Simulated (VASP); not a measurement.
Computed with LDA (Ceperley-Alder, Perdew-Zunger), VASP's LDA PAW potentials (set 64) (plane waves; VASP).

VASP ran on this input.

**POSCAR**
```
WS2
1
    3.1279757086     0.0000000000     0.0000000000
   -1.5639878544     2.7089062427     0.0000000000
    0.0000000000     0.0000000000    16.9587005920
W S
1 2
Direct
  0.0000000000   0.0000000000   0.0000000000
  0.3333330000   0.6666670000   0.9079200316
  0.3333330000   0.6666670000   0.0920799684
```

INCAR:
```
SYSTEM = WS2
LREAL = .False.   # projection in real space or not
NELM = 100   # most electronic steps
ISMEAR = 0   # Gaussian
ALGO = Normal   # blocked Davidson
EDIFFG = -0.001   # ionic stop
EDIFF = 1E-8   # SCF stop (eV)
SIGMA = 0.05   # width (eV)
NSW = 30   # most ionic steps
ENCUT = 400   # plane-wave cut-off (eV)
LWAVE = .False.
PREC = Accurate
LCHARG = .False.
LMAXMIX = 6   # l cut-off of mixed one-centre charges
LASPH = .True.   # aspherical one-centre terms
ISIF = 2   # forces and stress, cell fixed
IBRION = 1   # quasi-Newton
```

File KPOINTS:
```
Automatic
0
Gamma
 7 7 2
0 0 0
```

POTCAR, in this order: W_sv S (LDA.64 set). Program: vasp_std.

What VASP printed:

**OUTCAR**
```
 ion  position               nearest neighbor table
   1  0.000  0.000  0.000-   2 2.39   3 2.39   2 2.39   3 2.39   2 2.39   3 2.39
   2  0.333  0.667  0.908-   1 2.39   1 2.39   1 2.39
   3  0.333  0.667  0.092-   1 2.39   1 2.39   1 2.39
  LATTYP: Found a hexagonal cell.
 ALAT       =     3.1279757086
 C/A-ratio  =     5.4216215763
 Subroutine PRICEL returns:
 Original cell was already a primitive cell.
 Subroutine GETGRP returns: Found 12 space group operations
The static configuration has the point symmetry D_3h.
The dynamic configuration has the point symmetry D_3h.
 Subroutine INISYM returns: Found 12 space group operations
 Subroutine IBZKPT returns following result:
 Found     16 irreducible k-points:

 Following reciprocal coordinates:
            Coordinates               Weight
  0.000000  0.000000  0.000000      1.000000
  0.142857 -0.000000  0.000000      6.000000
  0.285714  0.000000  0.000000      6.000000
  0.428571  0.000000  0.000000      6.000000
  0.142857  0.142857  0.000000      6.000000
  0.285714  0.142857  0.000000     12.000000
  0.428571  0.142857  0.000000      6.000000
...
```

OSZICAR:
```
       N       E                     dE             d eps       ncg     rms          rms(c)
DAV:   1     0.158268688631E+03    0.15827E+03   -0.11356E+04   672   0.110E+03
DAV:   2    -0.160124923983E+02   -0.17428E+03   -0.17043E+03   721   0.274E+02
DAV:   3    -0.273026811236E+02   -0.11290E+02   -0.11260E+02   760   0.687E+01
DAV:   4    -0.274836223051E+02   -0.18094E+00   -0.18077E+00   775   0.956E+00
DAV:   5    -0.274874422994E+02   -0.38200E-02   -0.38160E-02   748   0.133E+00    0.287E+01
DAV:   6    -0.263603428340E+02    0.11271E+01   -0.63540E+00   645   0.186E+01    0.119E+01
DAV:   7    -0.262305003713E+02    0.12984E+00   -0.20275E+00   678   0.819E+00    0.487E+00
DAV:   8    -0.261546297183E+02    0.75871E-01   -0.41437E-01   682   0.459E+00    0.104E+00
DAV:   9    -0.261534550666E+02    0.11747E-02   -0.18778E-02   733   0.988E-01    0.543E-01
DAV:  10    -0.261526258507E+02    0.82922E-03   -0.64732E-03   619   0.631E-01    0.607E-02
DAV:  11    -0.261526464881E+02   -0.20637E-04   -0.50398E-04   668   0.167E-01    0.668E-02
DAV:  12    -0.261527340968E+02   -0.87609E-04   -0.70621E-05   719   0.491E-02    0.220E-02
DAV:  13    -0.261528930527E+02   -0.15896E-03   -0.15246E-04   565   0.539E-02    0.155E-02
DAV:  14    -0.261530037984E+02   -0.11075E-03   -0.66330E-05   594   0.366E-02    0.145E-02
DAV:  15    -0.261530659773E+02   -0.62179E-04   -0.21152E-05   622   0.223E-02    0.106E-02
DAV:  16    -0.261531159391E+02   -0.49962E-04   -0.62714E-06   662   0.907E-03    0.625E-03
DAV:  17    -0.261531567650E+02   -0.40826E-04   -0.38147E-06   646   0.595E-03    0.511E-03
DAV:  18    -0.261531866592E+02   -0.29894E-04   -0.18021E-06   622   0.484E-03    0.140E-03
DAV:  19    -0.261531990438E+02   -0.12385E-04   -0.10087E-06   679   0.303E-03    0.383E-04
DAV:  20    -0.261532023357E+02   -0.32919E-05   -0.26079E-07   610   0.116E-03    0.394E-04
DAV:  21    -0.261532027754E+02   -0.43966E-06   -0.16242E-08   524   0.352E-04    0.258E-04
DAV:  22    -0.261532028747E+02   -0.99287E-07   -0.33633E-09   469   0.265E-04    0.352E-05
DAV:  23    -0.261532028826E+02   -0.79785E-08   -0.21896E-10   317   0.891E-05
   1 F= -.26153203E+02 E0= -.26153203E+02  d E =-.261532E+02
       N       E                     dE             d eps       ncg     rms          rms(c)
DAV:   1    -0.261532039365E+02   -0.10619E-05   -0.18836E-04   544   0.684E-02    0.132E-02
DAV:   2    -0.261532045937E+02   -0.65718E-06   -0.91561E-06   650   0.177E-02    0.654E-03
DAV:   3    -0.261532045822E+02    0.11482E-07   -0.14298E-07   734   0.272E-03    0.371E-03
DAV:   4    -0.261532045885E+02   -0.63296E-08   -0.60099E-08   565   0.142E-03
   2 F= -.26153205E+02 E0= -.26153205E+02  d E =-.170591E-05
```

File OUTCAR:
```
------------------------ aborting loop because EDIFF is reached ----------------------------------------
  FORCE on cell =-STRESS in cart. coord.  units (eV):
  Direction    XX          YY          ZZ          XY          YZ          ZX
  --------------------------------------------------------------------------------------
  Total       -0.0054885     -0.0054885     -0.0275639      0.0000000      0.0000000      0.0000000
  in kB       -0.0611943     -0.0611942     -0.3073272      0.0000000      0.0000000      0.0000000
  external PRESSURE =      -0.1432386 kB  Pullay stress =       0.0000000 kB
  volume of cell :      143.70
      direct lattice vectors                 reciprocal lattice vectors
     3.127975709  0.000000000  0.000000000     0.319695577  0.184576340  0.000000000
    -1.563987854  2.708906243  0.000000000     0.000000000  0.369152680  0.000000000
     0.000000000  0.000000000 16.958700592     0.000000000  0.000000000  0.058966782
 POSITION                                       TOTAL-FORCE (eV/Angst)
 -----------------------------------------------------------------------------------
     -0.00000     -0.00000      0.00000        -0.000000     -0.000000      0.000000
     -0.00000      1.80594     15.39686         0.000000     -0.000000      0.000088
     -0.00000      1.80594      1.56184         0.000000      0.000000     -0.000088
 -----------------------------------------------------------------------------------
    total drift:                                0.001521     -0.000880      0.000000
  FREE ENERGIE OF THE ION-ELECTRON SYSTEM (eV)
  ---------------------------------------------------
  free  energy   TOTEN  =       -26.1532045885 eV

  energy  without entropy=      -26.1532045885  energy(sigma->0) =      -26.15320459

 reached required accuracy - stopping structural energy minimisation
```
(Selected blocks of OUTCAR.)

File CONTCAR:
```
WS2
   1.00000000000000
     3.1279757086000002    0.0000000000000000    0.0000000000000000
    -1.5639878544000001    2.7089062426999999    0.0000000000000000
     0.0000000000000000    0.0000000000000000   16.9587005919999996
  W               S
     1     2
Direct
    -0.0000000000000000   -0.0000000000000000    0.0000000000000000
     0.3333330000000032    0.6666669999999968    0.9079030395810351
     0.3333330000000032    0.6666669999999968    0.0920969604189649
```

**OUTCAR**
```
 val. band max:       -1.4296149412   @ k =   0.0000   0.0000   0.0000

 cond. band min:       0.8142593778   @ k =   0.1429   0.1429   0.0000


 Fermi energy:        -1.1715294559

 k-point     1 :       0.0000    0.0000    0.0000
  band No.  band energies     occupation
      1     -74.7199      2.00000
      2     -39.2798      2.00000
      3     -39.0600      2.00000
      4     -39.0600      2.00000
      5     -16.1576      2.00000
      6     -14.4270      2.00000
      7      -7.8043      2.00000
      8      -4.1299      2.00000
      9      -4.1299      2.00000
     10      -3.4712      2.00000
     11      -2.8252      2.00000
     12      -2.8251      2.00000
     13      -1.4296      2.00000
     14       1.7774      0.00000
     15       1.7775      0.00000
     16       1.9689      0.00000
     17       1.9689      0.00000

 k-point     2 :       0.1429   -0.0000    0.0000
  band No.  band energies     occupation
      1     -74.7156      2.00000
      2     -39.2653      2.00000
      3     -39.1394      2.00000
      4     -39.0783      2.00000
      5     -15.8011      2.00000
      6     -14.2993      2.00000
      7      -7.3965      2.00000
      8      -4.9215      2.00000
      9      -4.3424      2.00000
     10      -3.7805      2.00000
     11      -3.3245      2.00000
     12      -2.5916      2.00000
     13      -1.6073      2.00000
     14       1.2535      0.00000
     15       1.6237      0.00000
     16       1.6793      0.00000
     17       2.3638      0.00000

 k-point     3 :       0.2857    0.0000    0.0000
  band No.  band energies     occupation
      1     -74.7062      2.00000
      2     -39.3139      2.00000
      3     -39.2326      2.00000
      4     -39.1193      2.00000
      5     -14.8948      2.00000
      6     -13.9805      2.00000
      7      -6.9431      2.00000
      8      -5.8467      2.00000
      9      -5.5541      2.00000
     10      -4.1471      2.00000
     11      -3.0404      2.00000
...
```

The cell holds a wide vacuum, so values per volume refer to the whole cell. Unless said otherwise, spin-orbit coupling is left out, though it shifts the bands of the heavy elements here.

The cell is a single trigonal-prismatic (1H) layer of WS2 with vacuum. The 7 × 7 in-plane mesh misses the K point (1/3, 1/3, 0), where this monolayer has its direct gap. The printed band edges are therefore only the extremes on this mesh, and the indirect gap that they suggest is an artefact of it.
